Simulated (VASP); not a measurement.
# LuP (P4/nmm) in VASP: density of states with PBEsol

Aim: the density of states of LuP with PBEsol.

Program: VASP 6.6.1. These are calculated values, not measurements. Logs are shortened: lines on timing, memory, paths and dates and some standing lists are left out, and cuts for length are marked.

**1. The cell of the first run**

Symmetry: P4/nmm, No. 129, tetragonal system. The conventional cell has a = 4.779 Å, b = 4.779 Å, c = 3.313 Å, α = 90.00°, β = 90.00°, γ = 90.00°. Within 3.7 Å of Lu (site symmetry 4mm) lie 8 P at 2.77 to 3.06 Å and 6 Lu at 3.31 to 3.42 Å. P (site symmetry -4m2) has 8 Lu at 2.77 to 3.06 Å and 6 P at 3.31 to 3.38 Å within 3.7 Å.

**2. Density of states, PBEsol**

File POSCAR:

```
LuP
1.0
    4.7794852540      0.0000000000      0.0000000000
    0.0000000000      4.7794852540      0.0000000000
    0.0000000000      0.0000000000      3.3132788177
Lu P
2 2
Direct
    0.5000000000      0.0000000000      0.4233244274
    0.0000000000      0.5000000000      0.5766755726
    0.0000000000      0.0000000000      0.0000000000
    0.5000000000      0.5000000000      0.0000000000
```

File INCAR.step1:

```
PREC = Accurate ; ENCUT = 520
EDIFF = 1E-6 ; ISMEAR = 0
SIGMA = 0.05 ; LREAL = F
LASPH = T ; NELM = 100
ALGO = Normal ; ISIF = 2
LWAVE = F ; LCHARG = T
GGA = PS ; NBANDS = 38
```

File KPOINTS.step1:

```
regular mesh
0
Gamma
  6 6 10
```

File INCAR.step2:

```
PREC = Accurate ; ENCUT = 520
EDIFF = 1E-6 ; ISMEAR = -5
SIGMA = 0.05 ; LREAL = F
LASPH = T ; NELM = 100
ALGO = Normal ; ISIF = 2
LWAVE = F ; LCHARG = F
GGA = PS ; LORBIT = 11
NEDOS = 2001 ; ICHARG = 11
```

File KPOINTS.step2:

```
regular mesh
0
Gamma
  9 9 15
```

Potentials or basis: VASP PAW PBE potentials, release 64 (Lu, P).

Run with:

```console
$ cat potpaw_PBE.64/Lu/POTCAR potpaw_PBE.64/P/POTCAR > POTCAR
$ cp INCAR.step1 INCAR
$ cp KPOINTS.step1 KPOINTS
$ mpirun -np 1 vasp_std > vasp.out
$ cp INCAR.step2 INCAR
$ cp KPOINTS.step2 KPOINTS
$ mpirun -np 1 vasp_std > vasp.out
```

OUTCAR:

```text
PREC = Accurate
   ENCUT = 520
   EDIFF = 1E-6
   ISMEAR = -5
   LREAL = F
   LASPH = T
   NELM = 100
   ISIF = 2
   GGA = PS
   LORBIT = 11
   ICHARG = 11

 ion  position               nearest neighbor table
   1  0.500  0.000  0.423-   3 2.77   4 2.77   4 2.77   3 2.77   4 3.06   3 3.06   3 3.06   4 3.06
                             2 3.42   2 3.42   2 3.42   2 3.42
   2  0.000  0.500  0.577-   3 2.77   4 2.77   3 2.77   4 2.77   3 3.06   3 3.06   4 3.06   4 3.06
                             1 3.42   1 3.42   1 3.42   1 3.42
   3  0.000  0.000  0.000-   1 2.77   2 2.77   2 2.77   1 2.77   2 3.06   2 3.06   1 3.06   1 3.06

   4  0.500  0.500  0.000-   1 2.77   2 2.77   1 2.77   2 2.77   2 3.06   1 3.06   2 3.06   1 3.06

  LATTYP: Found a simple tetragonal cell.
 ALAT       =     4.7794852540
 C/A-ratio  =     0.6932292165

  Lattice vectors:

 A1 = (   4.7794852540,   0.0000000000,   0.0000000000)
 A2 = (   0.0000000000,   4.7794852540,   0.0000000000)
 A3 = (   0.0000000000,   0.0000000000,   3.3132788177)

Analysis of symmetry for initial positions (statically):
=====================================================================
 Subroutine PRICEL returns:
 Original cell was already a primitive cell.

 Routine SETGRP: Setting up the symmetry group for a
 simple tetragonal supercell.

 Subroutine GETGRP returns: Found 16 space group operations
 (whereof  8 operations were pure point group operations)
 out of a pool of 16 trial point group operations.

The static configuration has the point symmetry D_2d.
 The point group associated with its full space group is D_4h.

Analysis of symmetry for dynamics (positions and initial velocities):
=====================================================================
 Subroutine PRICEL returns:
 Original cell was already a primitive cell.

 Routine SETGRP: Setting up the symmetry group for a
 simple tetragonal supercell.

 Subroutine GETGRP returns: Found 16 space group operations
 (whereof  8 operations were pure point group operations)
 out of a pool of 16 trial point group operations.

The dynamic configuration has the point symmetry D_2d.
 The point group associated with its full space group is D_4h.

 Subroutine INISYM returns: Found 16 space group operations
 (whereof  8 operations are pure point group operations),
 and found     1 'primitive' translations

----------------------------------------------------------------------------------------

                                     Primitive cell

  volume of cell :      75.6868

  direct lattice vectors                    reciprocal lattice vectors
     4.779485254  0.000000000  0.000000000     0.209227552  0.000000000  0.000000000
     0.000000000  4.779485254  0.000000000     0.000000000  0.209227552  0.000000000
     0.000000000  0.000000000  3.313278818     0.000000000  0.000000000  0.301815831

  length of vectors
     4.779485254  4.779485254  3.313278818     0.209227552  0.209227552  0.301815831

  position of ions in fractional coordinates (direct lattice)
     0.500000000  0.000000000  0.423324427
     0.000000000  0.500000000  0.576675573
     0.000000000  0.000000000  0.000000000
     0.500000000  0.500000000  0.000000000

  ion indices of the primitive-cell ions
   primitive index   ion index
                 1           1
                 2           2
                 3           3
                 4           4

----------------------------------------------------------------------------------------

 KPOINTS: regular mesh

Automatic generation of k-mesh.
 Grid dimensions read from file:
 generate k-points for:    9    9   15

 Generating k-lattice:

  Cartesian coordinates                     Fractional coordinates (reciprocal lattice)
     0.023247506  0.000000000  0.000000000     0.111111111  0.000000000  0.000000000
     0.000000000  0.023247506  0.000000000     0.000000000  0.111111111  0.000000000
     0.000000000  0.000000000  0.020121055     0.000000000  0.000000000  0.066666667

  Length of vectors
     0.023247506  0.023247506  0.020121055

  Shift w.r.t. Gamma in fractional coordinates (k-lattice)
     0.000000000  0.000000000  0.000000000

 TETIRR: Found   1798 inequivalent tetrahedra from     7290

 Subroutine IBZKPT returns following result:
 ===========================================

 Found    120 irreducible k-points:

 Following reciprocal coordinates:
            Coordinates               Weight
  0.000000  0.000000  0.000000      1.000000
  0.111111  0.000000  0.000000      4.000000
  0.222222  0.000000  0.000000      4.000000
  0.333333  0.000000  0.000000      4.000000
  0.444444  0.000000  0.000000      4.000000
  0.111111  0.111111  0.000000      4.000000
[... 16 lines left out ...]
  0.333333  0.111111  0.066667     16.000000
  0.444444  0.111111  0.066667     16.000000
 [... further k-points ...]
   k-points           NKPTS =    120   k-points in BZ     NKDIM =    120   number of bands    NBANDS=     36
   number of dos      NEDOS =   2001   number of ions     NIONS =      4
   total plane-waves  NPLWV =  36288
   dimension x,y,z NGX =    36 NGY =   36 NGZ =   28
   dimension x,y,z NGXF=    72 NGYF=   72 NGZF=   56
   ions per type =               2   2
   NGX,Y,Z   is equivalent  to a cutoff of  12.52, 12.52, 14.05 a.u.
   NGXF,Y,Z  is equivalent  to a cutoff of  25.04, 25.04, 28.10 a.u.
 SYSTEM =  unknown system
   PREC   = accura    normal or accurate (medium, high low for compatibility)
   ISTART =      0    job   : 0-new  1-cont  2-samecut
   ICHARG =     11    charge: 1-file 2-atom 10-const
   ISPIN  =      1    spin polarized calculation?
   LNONCOLLINEAR =      F non collinear calculations
   LSORBIT =      F    spin-orbit coupling
   LASPH  =      T    aspherical Exc in radial PAW
   ENCUT  =  520.0 eV  38.22 Ry    6.18 a.u.   8.89  8.89  6.16*2*pi/ulx,y,z
   NELM   =    100;   NELMIN=  2; NELMDL=  0     # of ELM steps
   EDIFF  = 0.1E-05   stopping-criterion for ELM
   LREAL  =      F    real-space projection
   EDIFFG = 0.1E-04   stopping-criterion for IOM
   NSW    =      0    number of steps for IOM
   IBRION =     -1    ionic relax: 0-MD 1-quasi-New 2-CG
   NFREE  =      0    steps in history (QN), initial steepest desc. (CG)
   ISIF   =      2    stress and relaxation
   ISYM   =      2    0-nonsym 1-usesym 2-fastsym
   POTIM  = 0.5000    time-step for ionic-motion
   TEBEG  =    0.0;   TEEND  =   0.0 temperature during run
   PSTRESS=    0.0 pullay stress
   NELECT =      60.0000    total number of electrons
   NUPDOWN=      -1.0000    fix difference up-down
   EMIN   =  10.00;   EMAX   =-10.00  energy-range for DOS
   EFERMI =   0.00;   METHOD = LEGACY
   ISMEAR =    -5;   SIGMA  =   0.05  broadening in eV -4-tet -1-fermi 0-gaus
   EFERMI_NEDOS =   21; number of points for ismear=-14 and -15
   IALGO  =     38    algorithm
   IMIX   =      4    mixing-type and parameters
     AMIX     =   0.40;   BMIX     =  1.00
     AMIX_MAG =   1.60;   BMIX_MAG =  1.00
  volume/ion in A,a.u.               =      18.92       127.69
  Fermi-wavevector in a.u.,A,eV,Ry     =   1.515137  2.863193 31.234070  2.295639
  Thomas-Fermi vector in A             =   2.624701
   LORBIT       =     11    0 simple, 1 ext, 2 COOP (PROOUT), +10 PAW based schemes
   GGA     = PS    functional components
   LHFCALC =     F    Hartree Fock is set to
   AEXX    =    0.0000 exact exchange contribution
   IVDW    =     0    specifies the selected vdW correction
   LEPSILON=     F    determine dielectric tensor
   LRPA    =     F    only Hartree local field effects (RPA)
 non-spin polarized calculation
 Fermi weights with tetrahedron method with Bloechl corrections
  energy-cutoff  :      520.00
  volume of cell :       75.69
 maximum number of plane-waves:      2064
 NGX is ok and might be reduce to    36

 number of electron      59.9999993 magnetization

 Free energy of the ion-electron system (eV)
  ---------------------------------------------------
  ext. energy  EPLUGINS =         0.00000000
  ---------------------------------------------------
  free energy    TOTEN  =       -25.62260742 eV

  energy without entropy =      -25.62260742  energy(sigma->0) =      -25.62260742

 E-fermi :   5.4277     XC(G=0): -11.7251

 val. band max:        5.4800304992   @ k =   0.2222   0.1111   0.0667
 cond. band min:       5.2658024455   @ k =   0.0000   0.0000   0.2667
 fundamental gap:     -0.2142280536
 Fermi energy:         5.4277441691

 k-point     1 :       0.0000    0.0000    0.0000
  band No.  band energies     occupation
      1     -50.7079      2.00000
      2     -50.6836      2.00000
      3     -21.5615      2.00000
      4     -21.5615      2.00000
      5     -21.2799      2.00000
      6     -21.2799      2.00000
[... 28 lines left out ...]
     35       8.4055      0.00000
     36       9.4987      0.00000

 k-point     2 :       0.1111    0.0000    0.0000
  band No.  band energies     occupation
      1     -50.7071      2.00000
      2     -50.6843      2.00000
      3     -21.5556      2.00000
      4     -21.5531      2.00000
      5     -21.2917      2.00000
      6     -21.2885      2.00000
[... 28 lines left out ...]
     35       8.8166      0.00000
     36       9.6077      0.00000

 k-point     3 :       0.2222    0.0000    0.0000
  band No.  band energies     occupation
      1     -50.7050      2.00000
      2     -50.6864      2.00000
      3     -21.5378      2.00000
      4     -21.5291      2.00000
      5     -21.3238      2.00000
      6     -21.3134      2.00000
[... 28 lines left out ...]
     35       9.3665      0.00000
     36       9.6117      0.00000

 k-point     4 :       0.3333    0.0000    0.0000
  band No.  band energies     occupation
      1     -50.7017      2.00000
      2     -50.6896      2.00000
      3     -21.5082      2.00000
      4     -21.4921      2.00000
      5     -21.3691      2.00000
      6     -21.3513      2.00000
[... 28 lines left out ...]
     35       9.1141      0.00000
     36       9.4506      0.00000

 k-point     5 :       0.4444    0.0000    0.0000
  band No.  band energies     occupation
      1     -50.6978      2.00000
      2     -50.6935      2.00000
      3     -21.4677      2.00000
      4     -21.4464      2.00000
      5     -21.4196      2.00000
      6     -21.3976      2.00000
[... 655 lines left out ...]
 k-point    22 :       0.2222    0.1111    0.0667
  band No.  band energies     occupation
      1     -50.7036      2.00000
      2     -50.6862      2.00000
      3     -21.5657      2.00000
      4     -21.4851      2.00000
      5     -21.3676      2.00000
      6     -21.2812      2.00000
[... 28 lines left out ...]
     35       9.3063      0.00000
     36       9.4806      0.00000

 k-point    23 :       0.3333    0.1111    0.0667
  band No.  band energies     occupation
      1     -50.7006      2.00000
      2     -50.6892      2.00000
      3     -21.5492      2.00000
      4     -21.4394      2.00000
      5     -21.4207      2.00000
      6     -21.3062      2.00000
[... 28 lines left out ...]
     35       9.3264      0.00000
     36       9.9464      0.00000

 k-point    24 :       0.4444    0.1111    0.0667
  band No.  band energies     occupation
      1     -50.6968      2.00000
      2     -50.6929      2.00000
      3     -21.5174      2.00000
      4     -21.4729      2.00000
      5     -21.3908      2.00000
      6     -21.3446      2.00000
[... 28 lines left out ...]
     35       9.5236      0.00000
     36       9.7934      0.00000

 [... further k-points ...]
[... 5 lines left out ...]
  --------------------------------------------------------------------------------------
  -------------------------------------------------------------------------------------
  Total        1.2117535      1.2117535      1.1673014      0.0000000     -0.0000000      0.0000000
  in kB       25.6510202     25.6510202     24.7100341      0.0000000     -0.0000000      0.0000000
  external PRESSURE =      25.3373582 kB  Pullay stress =       0.0000000 kB

 VOLUME and BASIS-vectors are now :
 -----------------------------------------------------------------------------
  energy-cutoff  :      520.00
  volume of cell :       75.69
      direct lattice vectors                 reciprocal lattice vectors
     4.779485254  0.000000000  0.000000000     0.209227552  0.000000000  0.000000000
     0.000000000  4.779485254  0.000000000     0.000000000  0.209227552  0.000000000
     0.000000000  0.000000000  3.313278818     0.000000000  0.000000000  0.301815831

 POSITION                                       TOTAL-FORCE (eV/Angst)
 -----------------------------------------------------------------------------------
      2.38974      0.00000      1.40259        -0.000000      0.000000     -0.034039
      0.00000      2.38974      1.91069         0.000000      0.000000      0.034039
      0.00000      0.00000      0.00000        -0.000000      0.000000      0.000000
      2.38974      2.38974      0.00000        -0.000000     -0.000000      0.000000
 -----------------------------------------------------------------------------------
    total drift:                                0.000000      0.000000     -0.000000

  FREE ENERGIE OF THE ION-ELECTRON SYSTEM (eV)
  ---------------------------------------------------
  free  energy   TOTEN  =       -25.6226074220 eV

  energy  without entropy=      -25.6226074220  energy(sigma->0) =      -25.62260742

 total charge

# of ion       s       p       d       f       tot
--------------------------------------------------
    1        2.255   6.076   0.937  14.003  23.272
    2        2.255   6.076   0.937  14.003  23.272
    3        1.040   1.494   0.000   0.000   2.535
    4        1.040   1.494   0.000   0.000   2.535
--------------------------------------------------
tot          6.591  15.140   1.875  28.007  51.612
```

Wall time 2.6 min (1 thread of Intel Xeon 6975P-C (Granite Rapids), shared host); peak memory 0.39 GiB.

What came out:

- Valence electrons inside the program's atomic spheres: Lu 23.27; P 2.54

Caveat: the PAW data sets were made with another functional, which shifts forces and pressure a little; spin-orbit coupling is left out, which moves the levels of the heavy elements; tetrahedron occupations give inexact forces and stress in metals.
